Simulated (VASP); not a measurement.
VASP runs on KCu4Se3 (space group P4/mmm) share one base input (LDA (Ceperley-Alder, Perdew-Zunger), plane waves, VASP's LDA PAW potentials (set 64)) and change the settings named in each case.

### POSCAR
```
KCu4Se3
1
    3.9905960000     0.0000000000     0.0000000000
    0.0000000000     3.9905960000     0.0000000000
    0.0000000000     0.0000000000     9.8253190000
K Cu Se
1 4 3
Direct
  0.5000000000   0.5000000000   0.5000000000
  0.5000000000   0.0000000000   0.1619900000
  0.5000000000   0.0000000000   0.8380100000
  0.0000000000   0.5000000000   0.1619900000
  0.0000000000   0.5000000000   0.8380100000
  0.0000000000   0.0000000000   0.3019200000
  0.0000000000   0.0000000000   0.6980800000
  0.5000000000   0.5000000000   0.0000000000
```

INCAR:
```
! general
SYSTEM   =  KCu4Se3
PREC     =  Accurate
ENCUT    =  300
LREAL    =  .False.
LASPH    =  .True.

! electronic loop
EDIFF    =  1E-6
NELM     =  100
ALGO     =  Normal
LMAXMIX  =  4

! smearing
ISMEAR   =  -1
SIGMA    =  0.05

! ions
ISIF     =  2

! output
LWAVE    =  .False.
LCHARG   =  .False.
```

File KPOINTS:
```
Automatic
0
G
5 5 2
0 0 0
```

POTCAR, in this order: K_sv Cu Se (LDA.64 set). Program: vasp_std.

```csv
change,E(σ→0) (eV/atom),pressure (GPa),−TS (eV)
base run,-4.4066,-5.95,-0.0319
"GGA = PS, POTCAR K_sv Cu Se (PBE.64 set)",-4.0971,-3.22,-0.0321
"GGA_COMPAT = .FALSE., LNONCOLLINEAR = .TRUE., LSORBIT = .TRUE., MAGMOM = 0.0 0.0 0.0 0.0 0.0 0.0 0.0 0.0 0.0 0.0 0.0 0.0 0.0 0.0 0.0 0.0 0.0 0.0 0.0 0.0 0.0 0.0 0.0 0.0, program vasp_ncl",-4.4175,-5.88,-0.0323
KPOINTS 2×2×1 Γ-centred mesh,-4.2283,-4.65,-0.0262
"LDAU = .TRUE., LDAUJ = 0 0 0, LDAUL = -1 2 -1, LDAUTYPE = 2, LDAUU = 0 4.0 0",-3.7953,-5.82,-0.0303
```
 Energies of different potentials or functionals have different zeros.

The structure comes from a computed database's KCu4Se3 entry (P4/mmm); how it stands against other phases isn't given here. The cell was not relaxed at this level, its lattice was scaled by up to 2.5 %. The electron count is odd and the run is not spin-polarised, which forces a metal.
